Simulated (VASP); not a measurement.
# Be4Cr (Im-3m) in VASP: reference runs

Reference runs on Be4Cr: the cell as given.

Everything below comes from runs of VASP 6.6.1. Logs are shortened: lines on timing, memory, paths and dates and some standing lists are left out, and cuts for length are marked.

## 1. Starting point

It takes space group Im-3m (No. 229, cubic). Conventional cell: a = 4.363 Å, b = 4.363 Å, c = 4.363 Å, α = 90.00°, β = 90.00°, γ = 90.00°. Around Be (site symmetry -3m) lie 2 Cr at 1.89 Å. Cr (site symmetry m-3m) has 8 Be at 1.89 Å as nearest neighbours.

The cell was built by a generator and needn't be a form met in nature.

## 2. Single point, PBE, collinear spin, ferromagnetic start

INCAR reads:

```
SYSTEM = Be4Cr
  ALGO = Normal
  EDIFF = 1E-7
  ENCUT = 520
  GGA = PE
  ISIF = 2
  ISMEAR = -1
  ISPIN = 2
  LASPH = .True.
  LCHARG = .False.
  LMAXMIX = 4
  LORBIT = 11
  LREAL = .False.
  LWAVE = .False.
  MAGMOM = 0 0 0 0 3
  NBANDS = 22
  NELM = 100
  PREC = Accurate
  SIGMA = 0.05
```

KPOINTS reads:

```
k-points
0
Gamma
  9 9 9
  0 0 0
```

POSCAR reads:

```
Be4Cr
1.0
   -2.1814546100      2.1814546100      2.1814546100
    2.1814546100     -2.1814546100      2.1814546100
    2.1814546100      2.1814546100     -2.1814546100
Be Cr
4 1
Direct
    0.0000000000      0.0000000000      0.5000000000
    0.0000000000      0.5000000000      0.0000000000
    0.5000000000      0.0000000000      0.0000000000
    0.5000000000      0.5000000000      0.5000000000
    0.0000000000      0.0000000000      0.0000000000
```

Potentials or basis: VASP PAW PBE potentials, release 64 (Be, Cr_pv).

On the command line:

```console
$ cat potpaw_PBE.64/Be/POTCAR potpaw_PBE.64/Cr_pv/POTCAR > POTCAR
$ mpirun -np 1 vasp_std > vasp.out
```

OUTCAR:

```text
SYSTEM = Be4Cr
   EDIFF = 1E-7
   ENCUT = 520
   GGA = PE
   ISIF = 2
   ISMEAR = -1
   ISPIN = 2
   LASPH = .True.
   LORBIT = 11
   LREAL = .False.
   NELM = 100
   PREC = Accurate

 ion  position               nearest neighbor table
   1  0.000  0.000  0.500-   5 1.89   5 1.89   4 2.18   2 2.18   3 2.18   2 2.18   3 2.18   4 2.18

   2  0.000  0.500  0.000-   5 1.89   5 1.89   4 2.18   1 2.18   3 2.18   1 2.18   4 2.18   3 2.18

   3  0.500  0.000  0.000-   5 1.89   5 1.89   4 2.18   1 2.18   4 2.18   2 2.18   1 2.18   2 2.18

   4  0.500  0.500  0.500-   5 1.89   5 1.89   3 2.18   1 2.18   3 2.18   2 2.18   1 2.18   2 2.18

   5  0.000  0.000  0.000-   1 1.89   2 1.89   3 1.89   4 1.89   1 1.89   2 1.89   3 1.89   4 1.89

  LATTYP: Found a body centered cubic cell.
 ALAT       =     4.3629092200

  Lattice vectors:

 A1 = (  -2.1814546100,   2.1814546100,   2.1814546100)
 A2 = (   2.1814546100,  -2.1814546100,   2.1814546100)
 A3 = (   2.1814546100,   2.1814546100,  -2.1814546100)

Analysis of symmetry for initial positions (statically):
=====================================================================
 Subroutine PRICEL returns:
 Original cell was already a primitive cell.

 Routine SETGRP: Setting up the symmetry group for a
 body centered cubic supercell.

 Subroutine GETGRP returns: Found 48 space group operations
 (whereof 48 operations were pure point group operations)
 out of a pool of 48 trial point group operations.

The static configuration has the point symmetry O_h .

Analysis of symmetry for dynamics (positions and initial velocities):
=====================================================================
 Subroutine PRICEL returns:
 Original cell was already a primitive cell.

 Routine SETGRP: Setting up the symmetry group for a
 body centered cubic supercell.

 Subroutine GETGRP returns: Found 48 space group operations
 (whereof 48 operations were pure point group operations)
 out of a pool of 48 trial point group operations.

The dynamic configuration has the point symmetry O_h .

Analysis of structural, dynamic, and magnetic symmetry:
=====================================================================
 Subroutine PRICEL returns:
 Original cell was already a primitive cell.

 Routine SETGRP: Setting up the symmetry group for a
 body centered cubic supercell.

 Subroutine GETGRP returns: Found 48 space group operations
 (whereof 48 operations were pure point group operations)
 out of a pool of 48 trial point group operations.

The overall configuration has the point symmetry O_h .

 Subroutine INISYM returns: Found 48 space group operations
 (whereof 48 operations are pure point group operations),
 and found     1 'primitive' translations

----------------------------------------------------------------------------------------

                                     Primitive cell

  volume of cell :      41.5239

  direct lattice vectors                    reciprocal lattice vectors
    -2.181454610  2.181454610  2.181454610     0.000000000  0.229204861  0.229204861
     2.181454610 -2.181454610  2.181454610     0.229204861  0.000000000  0.229204861
     2.181454610  2.181454610 -2.181454610     0.229204861  0.229204861  0.000000000

  length of vectors
     3.778390219  3.778390219  3.778390219     0.324144623  0.324144623  0.324144623

  position of ions in fractional coordinates (direct lattice)
     0.000000000  0.000000000  0.500000000
     0.000000000  0.500000000  0.000000000
     0.500000000  0.000000000  0.000000000
     0.500000000  0.500000000  0.500000000
     0.000000000  0.000000000  0.000000000

  ion indices of the primitive-cell ions
   primitive index   ion index
                 1           1
                 2           2
                 3           3
                 4           4
                 5           5

----------------------------------------------------------------------------------------

 KPOINTS: k-points

Automatic generation of k-mesh.
 Grid dimensions read from file:
 generate k-points for:    9    9    9

 Generating k-lattice:

  Cartesian coordinates                     Fractional coordinates (reciprocal lattice)
     0.000000000  0.025467207  0.025467207     0.111111111  0.000000000  0.000000000
     0.025467207  0.000000000  0.025467207     0.000000000  0.111111111  0.000000000
     0.025467207  0.025467207  0.000000000     0.000000000  0.000000000  0.111111111

  Length of vectors
     0.036016069  0.036016069  0.036016069

  Shift w.r.t. Gamma in fractional coordinates (k-lattice)
     0.000000000  0.000000000  0.000000000

 Subroutine IBZKPT returns following result:
 ===========================================

 Found     35 irreducible k-points:

 Following reciprocal coordinates:
            Coordinates               Weight
  0.000000  0.000000  0.000000      1.000000
  0.111111  0.000000  0.000000     12.000000
  0.222222  0.000000  0.000000     12.000000
  0.333333  0.000000  0.000000     12.000000
  0.444444  0.000000  0.000000     12.000000
  0.111111  0.111111  0.000000     24.000000
[... 16 lines left out ...]
 -0.333333  0.444444  0.111111     48.000000
 -0.444444 -0.444444  0.111111     24.000000
 [... further k-points ...]
   k-points           NKPTS =     35   k-points in BZ     NKDIM =     35   number of bands    NBANDS=     22
   number of dos      NEDOS =    301   number of ions     NIONS =      5
   total plane-waves  NPLWV =  21952
   dimension x,y,z NGX =    28 NGY =   28 NGZ =   28
   dimension x,y,z NGXF=    56 NGYF=   56 NGZF=   56
   ions per type =               4   1
   NGX,Y,Z   is equivalent  to a cutoff of  12.32, 12.32, 12.32 a.u.
   NGXF,Y,Z  is equivalent  to a cutoff of  24.64, 24.64, 24.64 a.u.
 SYSTEM =  Be4Cr
   PREC   = accura    normal or accurate (medium, high low for compatibility)
   ISTART =      0    job   : 0-new  1-cont  2-samecut
   ICHARG =      2    charge: 1-file 2-atom 10-const
   ISPIN  =      2    spin polarized calculation?
   LNONCOLLINEAR =      F non collinear calculations
   LSORBIT =      F    spin-orbit coupling
   LASPH  =      T    aspherical Exc in radial PAW
   ENCUT  =  520.0 eV  38.22 Ry    6.18 a.u.   7.03  7.03  7.03*2*pi/ulx,y,z
   NELM   =    100;   NELMIN=  2; NELMDL= -5     # of ELM steps
   EDIFF  = 0.1E-06   stopping-criterion for ELM
   LREAL  =      F    real-space projection
   EDIFFG = 0.1E-05   stopping-criterion for IOM
   NSW    =      0    number of steps for IOM
   IBRION =     -1    ionic relax: 0-MD 1-quasi-New 2-CG
   NFREE  =      0    steps in history (QN), initial steepest desc. (CG)
   ISIF   =      2    stress and relaxation
   ISYM   =      2    0-nonsym 1-usesym 2-fastsym
   POTIM  = 0.5000    time-step for ionic-motion
   TEBEG  =    0.0;   TEEND  =   0.0 temperature during run
   PSTRESS=    0.0 pullay stress
   NELECT =      20.0000    total number of electrons
   NUPDOWN=      -1.0000    fix difference up-down
   EMIN   =  10.00;   EMAX   =-10.00  energy-range for DOS
   EFERMI =   0.00;   METHOD = LEGACY
   ISMEAR =    -1;   SIGMA  =   0.05  broadening in eV -4-tet -1-fermi 0-gaus
   EFERMI_NEDOS =   21; number of points for ismear=-14 and -15
   IALGO  =     38    algorithm
   IMIX   =      4    mixing-type and parameters
     AMIX     =   0.40;   BMIX     =  1.00
     AMIX_MAG =   1.60;   BMIX_MAG =  1.00
  volume/ion in A,a.u.               =       8.30        56.04
  Fermi-wavevector in a.u.,A,eV,Ry     =   1.283272  2.425032 22.405891  1.646787
  Thomas-Fermi vector in A             =   2.415534
   LORBIT       =     11    0 simple, 1 ext, 2 COOP (PROOUT), +10 PAW based schemes
   GGA     = PE    functional components
   LHFCALC =     F    Hartree Fock is set to
   AEXX    =    0.0000 exact exchange contribution
   IVDW    =     0    specifies the selected vdW correction
   LEPSILON=     F    determine dielectric tensor
   LRPA    =     F    only Hartree local field effects (RPA)
 spin polarized calculation
  energy-cutoff  :      520.00
  volume of cell :       41.52
 maximum number of plane-waves:      1136
   NGX = 13   NGY = 13   NGZ = 13

 number of electron      20.0000014 magnetization       0.0771527

 Free energy of the ion-electron system (eV)
  ---------------------------------------------------
  ext. energy  EPLUGINS =         0.00000000
  ---------------------------------------------------
  free energy    TOTEN  =       -14.45943613 eV

  energy without entropy =      -14.42825398  energy(sigma->0) =      -14.44384505

 E-fermi :   7.1286     XC(G=0): -11.3375

 val. band max:        7.1260241940   @ k =  -0.4444  -0.4444   0.3333
 cond. band min:       7.1294725191   @ k =   0.2222   0.1111  -0.0000
 fundamental gap:      0.0034483251
 Fermi energy:         7.1285802371

 spin component 1

 k-point     1 :       0.0000    0.0000    0.0000
  band No.  band energies     occupation
      1     -33.8407      1.00000
      2     -33.8407      1.00000
      3     -33.8407      1.00000
      4      -1.9266      1.00000
      5       6.4181      1.00000
      6       6.4181      1.00000
[... 574 lines left out ...]
      6       3.5518      1.00000
[... 14 lines left out ...]
     21      21.0983      0.00000
     22      22.1717      0.00000

 [... further k-points ...]

 spin component 2

 k-point     1 :       0.0000    0.0000    0.0000
  band No.  band energies     occupation
      1     -33.7872      1.00000
      2     -33.7872      1.00000
      3     -33.7872      1.00000
      4      -1.9151      1.00000
      5       6.4467      1.00000
      6       6.4468      1.00000
[... 574 lines left out ...]
      6       3.5724      1.00000
[... 14 lines left out ...]
     21      21.1091      0.00000
     22      22.1870      0.00000

 [... further k-points ...]
[... 5 lines left out ...]
  --------------------------------------------------------------------------------------
  -------------------------------------------------------------------------------------
  Total       17.9686732     17.9686732     17.9686732     -0.0000000     -0.0000000     -0.0000000
  in kB      693.3109480    693.3109480    693.3109480     -0.0000000     -0.0000000     -0.0000000
  external PRESSURE =     693.3109480 kB  Pullay stress =       0.0000000 kB

 VOLUME and BASIS-vectors are now :
 -----------------------------------------------------------------------------
  energy-cutoff  :      520.00
  volume of cell :       41.52
      direct lattice vectors                 reciprocal lattice vectors
    -2.181454610  2.181454610  2.181454610     0.000000000  0.229204861  0.229204861
     2.181454610 -2.181454610  2.181454610     0.229204861  0.000000000  0.229204861
     2.181454610  2.181454610 -2.181454610     0.229204861  0.229204861  0.000000000

 POSITION                                       TOTAL-FORCE (eV/Angst)
 -----------------------------------------------------------------------------------
      1.09073      1.09073     -1.09073        -0.000000      0.000000      0.000000
      1.09073     -1.09073      1.09073         0.000000      0.000000     -0.000000
     -1.09073      1.09073      1.09073        -0.000000     -0.000000     -0.000000
      1.09073      1.09073      1.09073         0.000000     -0.000000      0.000000
      0.00000      0.00000      0.00000         0.000000     -0.000000     -0.000000
 -----------------------------------------------------------------------------------
    total drift:                               -0.000000     -0.000000     -0.000000

  FREE ENERGIE OF THE ION-ELECTRON SYSTEM (eV)
  ---------------------------------------------------
  free  energy   TOTEN  =       -14.4594361278 eV

  energy  without entropy=      -14.4282539784  energy(sigma->0) =      -14.44384505

 total charge

# of ion       s       p       d       tot
------------------------------------------
    1        0.564   0.818   0.000   1.381
    2        0.564   0.818   0.000   1.381
    3        0.564   0.818   0.000   1.381
    4        0.564   0.818   0.000   1.381
    5        0.629   6.327   5.388  12.344
--------------------------------------------------
tot          2.883   9.598   5.388  17.870

 magnetization (x)

# of ion       s       p       d       tot
------------------------------------------
    1        0.001   0.002   0.000   0.002
    2        0.001   0.002   0.000   0.002
    3        0.001   0.002   0.000   0.002
    4        0.001   0.002   0.000   0.002
    5        0.000   0.003   0.060   0.063
--------------------------------------------------
tot          0.004   0.010   0.060   0.073
```

It took 81 s on 1 thread of Intel Xeon Platinum 8375C at 2.90GHz (Ice Lake), shared host; peak memory 0.19 GiB.

Results:

| Property | Result |
| --- | --- |
| Free energy | -14.4594 eV |
| Pressure | 69.3 GPa |
| Band gap on the k mesh | none (metal or under the smearing width) |
| Net moment | 0.08 μB per cell |
| Site moments | Be +0.00; Cr +0.06 μB |
| Valence electrons inside the program's atomic spheres | Be 1.38; Cr 12.34 |

Levels at points of the mesh, in eV from the Fermi level:
Spin up:
| k point | band 8 | band 9 | band 10 | band 11 | band 12 | band 13 |
| --- | --- | --- | --- | --- | --- | --- |
| (0.00, 0.00, 0.00) | 0.25 | 0.25 | 1.03 | 1.03 | 1.03 | 1.36 |
Spin down:
```csv
k point,band 8,band 9,band 10,band 11,band 12,band 13
"(0.00, 0.00, 0.00)",0.31,0.31,1.03,1.03,1.03,1.38
```

Caveat: the pressure on the cell as given is tens of GPa.
